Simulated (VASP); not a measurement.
## InNi2SbO6: magnetic orders

Aim: compare collinear orders of InNi2SbO6. The start is a computed cell from the Materials Project.

Program: VASP 6.6.1. Level of theory: PBEsol, DFT+U (Ni d 6 eV), spin-polarised, from parallel moments; plane waves and PAW (In_d, Ni, Sb, O), in the first sound run; inputs show where later runs differ. Results are calculated unless marked as measured.

## Step 1: Set-up

Symmetry: R3, No. 146, trigonal system. Conventional cell: a = 5.286 Å, b = 5.286 Å, c = 14.240 Å, α = 90.00°, β = 90.00°, γ = 120.00°. Nearest to In lie 6 O at 2.13 to 2.29 Å. Nearest to Ni lie 6 O at 2.05 to 2.15 Å. Nearest to Ni lie 6 O at 2.08 to 2.16 Å. Nearest to Sb lie 6 O at 2.00 to 2.06 Å. O has 1 Sb at 2.00 Å and 2 Ni at 2.08 to 2.15 Å and 1 In at 2.29 Å nearest. O has 2 Ni at 2.05 to 2.16 Å and 1 Sb at 2.06 Å and 1 In at 2.13 Å nearest. Farther neighbours and most contacts between anions are not listed.

Coordinates:

```cif
data_structure
_symmetry_space_group_name_H-M 'P 1'
_symmetry_Int_Tables_number 1
_cell_length_a 5.6432
_cell_length_b 5.6432
_cell_length_c 5.6432
_cell_angle_alpha 55.858
_cell_angle_beta 55.858
_cell_angle_gamma 55.858
_cell_volume 114.87
loop_
_atom_site_label
_atom_site_type_symbol
_atom_site_fract_x
_atom_site_fract_y
_atom_site_fract_z
_atom_site_occupancy
In1 In 0.20568 0.20568 0.20568 1
Ni2 Ni 0.99837 0.99837 0.99837 1
Ni3 Ni 0.49317 0.49317 0.49317 1
Sb4 Sb 0.69595 0.69595 0.69595 1
O5 O 0.78646 0.08386 0.41287 1
O6 O 0.08386 0.41287 0.78646 1
O7 O 0.41287 0.78646 0.08386 1
O8 O 0.30214 0.88285 0.61504 1
O9 O 0.88285 0.61504 0.30214 1
O10 O 0.61504 0.30214 0.88285 1
```

## Step 2: Magnetic order, 10 atoms, start order ferro

Each run starts from other signs of the moments at the same geometry and cutoff; gentle mixing helps it keep them. Any wave vector in a name is a fraction of the reciprocal vectors of the first cell as typed.

INCAR reads:

```
SYSTEM = InNi2SbO6
PREC = Normal
ENCUT = 480
EDIFF = 1E-06
NELM = 150
ISMEAR = -1
SIGMA = 0.1
LREAL = .FALSE.
ALGO = Normal
GGA = PS
NBANDS = 47
ISPIN = 2
MAGMOM = 0 2 2 0 0 0 0 0 0 0
LDAU = .TRUE.
LDAUTYPE = 2
LDAUL = -1 2 -1 -1
LDAUU = 0 6 0 0
LDAUJ = 0 0 0 0
LDAUPRINT = 1
LASPH = .TRUE.
LMAXMIX = 4
LORBIT = 11
LWAVE = .FALSE.
LCHARG = .TRUE.
KPAR = 4
AMIX = 0.2
BMIX = 1E-04
AMIX_MAG = 0.8
BMIX_MAG = 1E-04
```

POSCAR reads:

```
InNi2SbO6
1.0
    2.6431540372      1.5260256949      4.7466677741
   -2.6431540372      1.5260256949      4.7466677741
    0.0000000000     -3.0520513898      4.7466677741
In Ni Sb O
1 2 1 6
Direct
    0.2056830000      0.2056830000      0.2056830000
    0.9983680000      0.9983680000      0.9983680000
    0.4931743300      0.4931743300      0.4931743300
    0.6959510000      0.6959510000      0.6959510000
    0.7864580000      0.0838620000      0.4128670000
    0.0838620000      0.4128670000      0.7864580000
    0.4128670000      0.7864580000      0.0838620000
    0.3021400000      0.8828500000      0.6150450000
    0.8828500000      0.6150450000      0.3021400000
    0.6150450000      0.3021400000      0.8828500000
```

KPOINTS reads:

```
Automatic mesh
0
Gamma
6 6 6
0 0 0
```

PAW data sets: In_d, Ni, Sb and O (PBE family, release 64).

Command:

```console
$ mpirun -np 4 vasp_std
```

The log of the run:

```text
[banner, memory and clock lines left out]
running    4 mpi-ranks, on    1 nodes
 distrk:  each k-point on    1 cores,    4 groups
 distr:  one band on    1 cores,    1 groups

 POSCAR found type information on POSCAR InNiSbO
 POSCAR found :  4 types and      10 ions
|                                                                             |
|               ----> ADVICE to this user running VASP <----                  |
|                                                                             |
|     You enforced a specific xc type in the INCAR file but a different       |
|     [... a line on the potential file left out ...]
|     I HOPE YOU KNOW WHAT YOU ARE DOING!                                     |
|                                                                             |

 LDA part: xc-table for (Slater+PW92), standard interpolation
 POSCAR, INCAR and KPOINTS ok, starting setup
 FFT: planning ... GRIDC
 FFT: planning ... GRID_SOFT
 FFT: planning ... GRID
 WAVECAR not read
 entering main loop
       N       E                     dE             d eps       ncg     rms          rms(c)
DAV:   1     0.880428984977E+03    0.88043E+03   -0.32404E+04  7551   0.182E+03
DAV:   2     0.806384395880E+02   -0.79979E+03   -0.75877E+03  8300   0.492E+02
DAV:   3    -0.566170219233E+02   -0.13726E+03   -0.13305E+03  8603   0.211E+02
DAV:   4    -0.650958469483E+02   -0.84788E+01   -0.82776E+01  9162   0.551E+01
DAV:   5    -0.654332692384E+02   -0.33742E+00   -0.33625E+00 10076   0.112E+01    0.297E+01
DAV:   6    -0.585009399928E+02    0.69323E+01   -0.29888E+01 11449   0.688E+01    0.249E+01
DAV:   7    -0.591770978394E+02   -0.67616E+00   -0.92901E+00 10772   0.222E+01    0.176E+01
DAV:   8    -0.594743761083E+02   -0.29728E+00   -0.12070E+00 10872   0.120E+01    0.110E+01
DAV:   9    -0.598318548271E+02   -0.35748E+00   -0.57065E-01 12686   0.136E+01    0.367E+00
DAV:  10    -0.599032559170E+02   -0.71401E-01   -0.20396E-01 10408   0.536E+00    0.175E+00
DAV:  11    -0.598967884404E+02    0.64675E-02   -0.11048E-01 11961   0.354E+00    0.773E-01
DAV:  12    -0.599030271446E+02   -0.62387E-02   -0.22043E-02 10249   0.172E+00    0.380E-01
DAV:  13    -0.599049258299E+02   -0.18987E-02   -0.23579E-03 10697   0.590E-01    0.201E-01
DAV:  14    -0.599055809702E+02   -0.65514E-03   -0.70314E-04 12144   0.382E-01    0.915E-02
DAV:  15    -0.599057463290E+02   -0.16536E-03   -0.48466E-04 10020   0.151E-01    0.586E-02
DAV:  16    -0.599058160337E+02   -0.69705E-04   -0.66960E-05 11480   0.908E-02    0.331E-02
DAV:  17    -0.599058448824E+02   -0.28849E-04   -0.31433E-05 11475   0.686E-02    0.145E-02
DAV:  18    -0.599058532265E+02   -0.83442E-05   -0.11261E-05  9848   0.333E-02    0.109E-02
DAV:  19    -0.599058622991E+02   -0.90726E-05   -0.64311E-06  7752   0.372E-02    0.774E-03
DAV:  20    -0.599058668637E+02   -0.45646E-05   -0.41505E-06  7177   0.229E-02    0.624E-03
DAV:  21    -0.599058717845E+02   -0.49208E-05   -0.43136E-06  5806   0.277E-02    0.476E-03
DAV:  22    -0.599058743195E+02   -0.25350E-05   -0.30122E-06  6789   0.186E-02    0.410E-03
DAV:  23    -0.599058758859E+02   -0.15664E-05   -0.99886E-07  4828   0.130E-02    0.343E-03
DAV:  24    -0.599058778885E+02   -0.20025E-05   -0.14865E-06  4379   0.187E-02    0.256E-03
DAV:  25    -0.599058794547E+02   -0.15663E-05   -0.36473E-06  6374   0.163E-02    0.235E-03
DAV:  26    -0.599058802110E+02   -0.75622E-06   -0.98140E-07  4427   0.106E-02
   1 F= -.59905880E+02 E0= -.59905814E+02  d E =-.131549E-03  mag=     3.9999
```

Elapsed: 2.2 min, on 4 MPI ranks of Intel Xeon Platinum 8488C (Sapphire Rapids), shared host; peak memory 1.6 GiB.

The logs omit lines about the potential files and the build; timing stands in the text.

Parts of OUTCAR (step 2):

```text
ion  position               nearest neighbor table
   1  0.206  0.206  0.206-   9 2.13   8 2.13  10 2.13   7 2.29   6 2.29   5 2.29   2 2.95   3 3.12
                             3 3.12   3 3.12   2 3.54   2 3.54   2 3.54   4 3.78   4 3.78   4 3.78
   2  0.998  0.998  0.998-  10 2.05   8 2.05   9 2.05   7 2.15   6 2.15   5 2.15   1 2.95   4 3.08
                             4 3.08   4 3.08   1 3.54   1 3.54   1 3.54
   3  0.493  0.493  0.493-   5 2.08   7 2.08   6 2.08   8 2.16  10 2.16   9 2.16   4 2.89   1 3.12
                             1 3.12   1 3.12
   4  0.696  0.696  0.696-   6 2.00   7 2.00   5 2.00   8 2.06  10 2.06   9 2.06   3 2.89   2 3.08
                             2 3.08   2 3.08   1 3.78   1 3.78   1 3.78
   5  0.786  0.084  0.413-   4 2.00   3 2.08   2 2.15   1 2.29
   6  0.084  0.413  0.786-   4 2.00   3 2.08   2 2.15   1 2.29
   7  0.413  0.786  0.084-   4 2.00   3 2.08   2 2.15   1 2.29
   8  0.302  0.883  0.615-   2 2.05   4 2.06   1 2.13   3 2.16
   9  0.883  0.615  0.302-   2 2.05   4 2.06   1 2.13   3 2.16
  10  0.615  0.302  0.883-   2 2.05   4 2.06   1 2.13   3 2.16

  LATTYP: Found a trigonal (rhomboedric) cell.
 ALAT       =     5.6432147437
 COS(alpha) =     0.5612452927

 Subroutine GETGRP returns: Found  3 space group operations
 (whereof  3 operations were pure point group operations)

The static configuration has the point symmetry C_3 .

 Found     40 irreducible k-points:

   k-points           NKPTS =     40   k-points in BZ     NKDIM =     40   number of bands    NBANDS=     47

   dimension x,y,z NGX =    30 NGY =   30 NGZ =   30
   dimension x,y,z NGXF=    60 NGYF=   60 NGZF=   60

   ENCUT  =  480.0 eV  35.28 Ry    5.94 a.u.  10.08 10.08 10.08*2*pi/ulx,y,z

   NELECT =      74.0000    total number of electrons

 k-points in reciprocal lattice and weights: Automatic mesh
   0.00000000  0.00000000  0.00000000       0.005
   0.16666667  0.00000000 -0.00000000       0.028
   0.33333333  0.00000000 -0.00000000       0.028
   0.50000000  0.00000000 -0.00000000       0.014
   0.16666667  0.16666667 -0.00000000       0.028
   0.33333333  0.16666667 -0.00000000       0.028
  -0.33333333 -0.00000000 -0.16666667       0.028
   0.50000000  0.16666667 -0.00000000       0.028
   0.50000000  0.00000000 -0.16666667       0.028
[...]
-0.33333333  0.50000000  0.33333333       0.028
   0.50000000  0.50000000  0.50000000       0.005

atom =   2  type =  2  l = 2

 onsite density matrix

spin component  1

  1.0006 -0.0249 -0.0000 -0.0045 -0.0000
 -0.0249  1.0114 -0.0000 -0.0000 -0.0045
 -0.0000 -0.0000  0.9798  0.0000  0.0000
 -0.0045 -0.0000  0.0000  1.0114  0.0249
 -0.0000 -0.0045  0.0000  0.0249  1.0006

spin component  2

  0.6855  0.3844 -0.0000  0.0919 -0.0000
  0.3844  0.4405  0.0000  0.0000  0.0919
 -0.0000  0.0000  0.9759 -0.0000  0.0000
  0.0919  0.0000 -0.0000  0.4405 -0.3844
 -0.0000  0.0919  0.0000 -0.3844  0.6855

 occupancies and eigenvectors

  o =  0.1492  v =  0.0000  0.0000  0.0000  0.0000  0.0000 -0.1379 -0.0001 -0.0000  0.8050  0.5770      0.0000  0.0000  0.0000  0.0000  0.0000  0.0000  0.0000  0.0000  0.0000  0.0000
  o =  0.1492  v =  0.0000  0.0000  0.0000  0.0000  0.0000 -0.5770  0.8050  0.0000  0.0001 -0.1379      0.0000  0.0000  0.0000  0.0000  0.0000  0.0000  0.0000  0.0000  0.0000  0.0000
  o =  0.9759  v =  0.0000  0.0000  0.0000  0.0000  0.0000 -0.0000  0.0000 -1.0000 -0.0000  0.0000      0.0000  0.0000  0.0000  0.0000  0.0000  0.0000  0.0000  0.0000  0.0000  0.0000
  o =  0.9769  v =  0.0000  0.0000  0.0000  0.0000  0.0000 -0.1872  0.0000  0.0000 -0.5933  0.7829      0.0000  0.0000  0.0000  0.0000  0.0000  0.0000  0.0000  0.0000  0.0000  0.0000
  o =  0.9769  v =  0.0000  0.0000  0.0000  0.0000  0.0000  0.7829  0.5933  0.0000  0.0000  0.1872      0.0000  0.0000  0.0000  0.0000  0.0000  0.0000  0.0000  0.0000  0.0000  0.0000
  o =  0.9798  v = -0.0000 -0.0000  1.0000  0.0000 -0.0000  0.0000  0.0000  0.0000  0.0000  0.0000      0.0000  0.0000  0.0000  0.0000  0.0000  0.0000  0.0000  0.0000  0.0000  0.0000
  o =  0.9801  v = -0.1396  0.0000  0.0000 -0.6290  0.7648  0.0000  0.0000  0.0000  0.0000  0.0000      0.0000  0.0000  0.0000  0.0000  0.0000  0.0000  0.0000  0.0000  0.0000  0.0000
  o =  0.9801  v =  0.7648  0.6290  0.0000  0.0000  0.1396  0.0000  0.0000  0.0000  0.0000  0.0000      0.0000  0.0000  0.0000  0.0000  0.0000  0.0000  0.0000  0.0000  0.0000  0.0000
  o =  1.0319  v =  0.1130  0.0000 -0.0000 -0.7774 -0.6188  0.0000  0.0000  0.0000  0.0000  0.0000      0.0000  0.0000  0.0000  0.0000  0.0000  0.0000  0.0000  0.0000  0.0000  0.0000
  o =  1.0319  v = -0.6188  0.7774 -0.0000  0.0000 -0.1130  0.0000  0.0000  0.0000  0.0000  0.0000      0.0000  0.0000  0.0000  0.0000  0.0000  0.0000  0.0000  0.0000  0.0000  0.0000

atom =   3  type =  2  l = 2

 onsite density matrix

spin component  1

  0.9947  0.0221  0.0000 -0.0014 -0.0000
  0.0221  1.0102 -0.0000 -0.0000 -0.0014
  0.0000 -0.0000  0.9820 -0.0000  0.0000
 -0.0014 -0.0000 -0.0000  1.0102 -0.0221
 -0.0000 -0.0014  0.0000 -0.0221  0.9947

spin component  2

  0.6977 -0.3905  0.0000  0.0484 -0.0000
 -0.3905  0.4193  0.0000  0.0000  0.0484
  0.0000  0.0000  0.9789  0.0000  0.0000
  0.0484  0.0000  0.0000  0.4193  0.3905
 -0.0000  0.0484  0.0000  0.3905  0.6977

 occupancies and eigenvectors

  o =  0.1411  v =  0.0000  0.0000  0.0000  0.0000  0.0000  0.0710 -0.0000 -0.0000 -0.8166  0.5729      0.0000  0.0000  0.0000  0.0000  0.0000  0.0000  0.0000  0.0000  0.0000  0.0000
  o =  0.1411  v =  0.0000  0.0000  0.0000  0.0000  0.0000 -0.5729 -0.8166 -0.0000  0.0000  0.0710      0.0000  0.0000  0.0000  0.0000  0.0000  0.0000  0.0000  0.0000  0.0000  0.0000
  o =  0.9758  v =  0.0000  0.0000  0.0000  0.0000  0.0000 -0.1005  0.0000  0.0000 -0.5773 -0.8104      0.0000  0.0000  0.0000  0.0000  0.0000  0.0000  0.0000  0.0000  0.0000  0.0000
  o =  0.9758  v =  0.0000  0.0000  0.0000  0.0000  0.0000  0.8104 -0.5773  0.0000 -0.0000 -0.1005      0.0000  0.0000  0.0000  0.0000  0.0000  0.0000  0.0000  0.0000  0.0000  0.0000
  o =  0.9789  v =  0.0000  0.0000  0.0000  0.0000  0.0000  0.0000  0.0000  1.0000  0.0000  0.0000      0.0000  0.0000  0.0000  0.0000  0.0000  0.0000  0.0000  0.0000  0.0000  0.0000
  o =  0.9789  v = -0.0499 -0.0000  0.0000 -0.5786 -0.8141  0.0000  0.0000  0.0000  0.0000  0.0000      0.0000  0.0000  0.0000  0.0000  0.0000  0.0000  0.0000  0.0000  0.0000  0.0000
  o =  0.9789  v = -0.8141  0.5786 -0.0000 -0.0000  0.0499  0.0000  0.0000  0.0000  0.0000  0.0000      0.0000  0.0000  0.0000  0.0000  0.0000  0.0000  0.0000  0.0000  0.0000  0.0000
  o =  0.9820  v = -0.0000 -0.0000 -1.0000 -0.0000 -0.0000  0.0000  0.0000  0.0000  0.0000  0.0000      0.0000  0.0000  0.0000  0.0000  0.0000  0.0000  0.0000  0.0000  0.0000  0.0000
  o =  1.0259  v =  0.0354  0.0000  0.0000 -0.8156  0.5775  0.0000  0.0000  0.0000  0.0000  0.0000      0.0000  0.0000  0.0000  0.0000  0.0000  0.0000  0.0000  0.0000  0.0000  0.0000
  o =  1.0259  v = -0.5775 -0.8156  0.0000 -0.0000  0.0354  0.0000  0.0000  0.0000  0.0000  0.0000      0.0000  0.0000  0.0000  0.0000  0.0000  0.0000  0.0000  0.0000  0.0000  0.0000

 average (electrostatic) potential at core
       1 -93.7281       2 -85.0186       3 -85.2599       4 -86.9722       5 -68.6592
       6 -68.6592       7 -68.6592       8 -68.5981       9 -68.5981      10 -68.5981

 E-fermi :   6.1141

 spin component 1
 k-point     1 :       0.0000    0.0000    0.0000
  band No.  band energies     occupation
    ...
     35       4.3174      1.00000
     36       4.5363      1.00000
     37       4.5363      1.00000
     38       5.2946      0.99972
     39       5.2946      0.99972
     40       6.5528      0.01229
     41      10.4284      0.00000
     42      12.1671      0.00000
     43      13.1834      0.00000
     44      13.1834      0.00000
    ...

 k-point     2 :       0.1667    0.0000   -0.0000
  band No.  band energies     occupation
    ...
     35       4.2450      1.00000
     36       4.4979      1.00000
     37       4.6678      1.00000
     38       5.1431      0.99994
     39       5.2280      0.99986
     40       7.2127      0.00002
     41      10.5123      0.00000
     42      11.9609      0.00000
     43      12.5924      0.00000
     44      13.5618      0.00000
    ...

 k-point     3 :       0.3333    0.0000   -0.0000
  band No.  band energies     occupation
    ...
     35       4.0760      1.00000
     36       4.4629      1.00000
     37       4.6503      1.00000
     38       4.9403      0.99999
     39       5.0839      0.99997
     40       8.2651      0.00000
     41      10.1790      0.00000
     42      11.8554      0.00000
     43      12.6738      0.00000
     44      13.3202      0.00000
    ...

 k-point     4 :       0.5000    0.0000   -0.0000
  band No.  band energies     occupation
    ...
     35       4.0972      1.00000
     36       4.4510      1.00000
     37       4.4714      1.00000
     38       4.8871      1.00000
     39       5.0115      0.99998
     40       8.8915      0.00000
     41       9.6997      0.00000
     42      12.1048      0.00000
     43      12.3964      0.00000
     44      13.4286      0.00000
    ...

 k-point     5 :       0.1667    0.1667   -0.0000
  band No.  band energies     occupation
    ...
     35       4.3060      1.00000
     36       4.4369      1.00000
     37       4.5685      1.00000
     38       5.0708      0.99997
     39       5.2798      0.99976
     40       7.3667      0.00000
     41      10.5255      0.00000
     42      11.9614      0.00000
     43      12.6764      0.00000
     44      13.5518      0.00000
    ...

 k-point     6 :       0.3333    0.1667   -0.0000
  band No.  band energies     occupation
    ...
     35       4.1963      1.00000
     36       4.3438      1.00000
     37       4.5733      1.00000
     38       4.8610      1.00000
     39       5.2167      0.99987
     40       8.1831      0.00000
     41      10.3585      0.00000
     42      11.9662      0.00000
     43      12.6574      0.00000
     44      13.2829      0.00000
    ...

  Total       -5.9599475     -5.9599475     -5.8330827     -0.0004340      0.0000000      0.0000000
  in kB      -83.1244165    -83.1244165    -81.3550113     -0.0060537      0.0000000      0.0000000
  external PRESSURE =     -82.5346148 kB  Pullay stress =       0.0000000 kB

  energy-cutoff  :      480.00
  volume of cell :      114.87
      direct lattice vectors                 reciprocal lattice vectors
     2.643154037  1.526025695  4.746667774     0.189167938  0.109216160  0.070224703
    -2.643154037  1.526025695  4.746667774    -0.189167938  0.109216160  0.070224703
     0.000000000 -3.052051390  4.746667774     0.000000000 -0.218432320  0.070224703

 POSITION                                       TOTAL-FORCE (eV/Angst)
 -----------------------------------------------------------------------------------
      0.00000      0.00000      2.92893         0.000000     -0.000000     -0.074900
      0.00000      0.00000     14.21676         0.000000     -0.000000      0.023468
      0.00000      0.00000      7.02280         0.000000     -0.000000      0.054956
      0.00000      0.00000      9.91034         0.000000     -0.000000     -0.121803
      1.85707      0.06804      6.09086        -0.067992      0.136481      0.005600
     -0.86961     -1.64229      6.09086         0.152192     -0.009358      0.005600
     -0.98746      1.57425      6.09086        -0.084201     -0.127123      0.005600
     -1.53491     -0.06882      8.54417         0.027667     -0.092037      0.033826
      0.70785      1.36368      8.54417        -0.093540      0.022058      0.033826
      0.82706     -1.29486      8.54417         0.065873      0.069978      0.033826
 -----------------------------------------------------------------------------------
    total drift:                               -0.000003     -0.000001      0.003196

  FREE ENERGIE OF THE ION-ELECTRON SYSTEM (eV)
  ---------------------------------------------------
  free  energy   TOTEN  =       -59.9058802110 eV

  energy  without entropy=      -59.9057486615  energy(sigma->0) =      -59.90581444

 total charge
# of ion       s       p       d       tot
------------------------------------------
    1        0.633   0.617  10.052  11.302
    2        0.342   0.420   8.205   8.967
    3        0.330   0.393   8.179   8.903
    4        0.954   1.027   0.259   2.240
    5        1.564   3.426   0.000   4.989
    6        1.564   3.426   0.000   4.989
    7        1.564   3.426   0.000   4.989
    8        1.563   3.441   0.000   5.004
    9        1.563   3.441   0.000   5.004
   10        1.563   3.441   0.000   5.004
--------------------------------------------------
tot         11.640  23.055  26.696  61.391

 magnetization (x)
# of ion       s       p       d       tot
------------------------------------------
    1       -0.001   0.001   0.000  -0.000
    2        0.007   0.008   1.773   1.788
    3        0.007   0.008   1.777   1.792
    4       -0.001   0.002   0.001   0.001
    5        0.006   0.055   0.000   0.062
    6        0.006   0.055   0.000   0.062
    7        0.006   0.055   0.000   0.062
    8        0.006   0.061   0.000   0.067
    9        0.006   0.061   0.000   0.067
   10        0.006   0.061   0.000   0.067
--------------------------------------------------
tot          0.050   0.366   3.551   3.967

[... 6 further parts left out ...]
```

The magnetic state follows from one typed start and may not be the lowest. The gap is read on the k-mesh alone, so it is an upper bound where the band edges lie off the mesh. The PAW data sets were made with PBE, which is usual practice but a small mismatch for other functionals.

Numbers from this step:

- electronic cycles: 26
- electrons: 74
- free energy (TOTEN): -59.9059 eV
- energy at zero smearing: -59.9058 eV
- Fermi energy: 6.114 eV
- moment of the cell, from the last line of the log: 4.000 μB
- metallic: no
- gap on the k-mesh: 1.258 eV
- least direct gap on the k-mesh: 1.258 eV

Spin moment in the PAW sphere by atom:

```
atom  spin moment in the PAW sphere (μB)
 In1                                0.00
 Ni2                                1.79
 Ni3                                1.79
 Sb4                                0.00
  O5                                0.06
  O6                                0.06
  O7                                0.06
  O8                                0.07
  O9                                0.07
 O10                                0.07
```

Force by atom:

```
atom  x (eV/Å)  y (eV/Å)  z (eV/Å)   size
 In1     0.000     0.000    -0.075  0.075
 Ni2     0.000     0.000     0.023  0.023
 Ni3     0.000     0.000     0.055  0.055
 Sb4     0.000     0.000    -0.122  0.122
  O5    -0.068     0.136     0.006  0.153
  O6     0.152    -0.009     0.006  0.153
  O7    -0.084    -0.127     0.006  0.153
  O8     0.028    -0.092     0.034  0.102
  O9    -0.094     0.022     0.034  0.102
 O10     0.066     0.070     0.034  0.102
```

(Continued in part 2 of 3.)

[Lines on the potential files, build, host, timing and source positions are cut from VASP's logs without a mark.]

[Logs are printed without paths, hosts, clocks, repeated set-up lines and the standing remarks that a program may print on its own settings, such as how far it seeks lower states.]

[Hosts, paths, dates, database ids (printed as entryN), source tags and the programs' standing remarks are cut or masked in the printed files.]

[Runs that stopped without an error message from VASP are left out.]

[In band tables of VASP the shares of atoms and orbitals are scaled to a sum of 1 inside the atoms' spheres.]
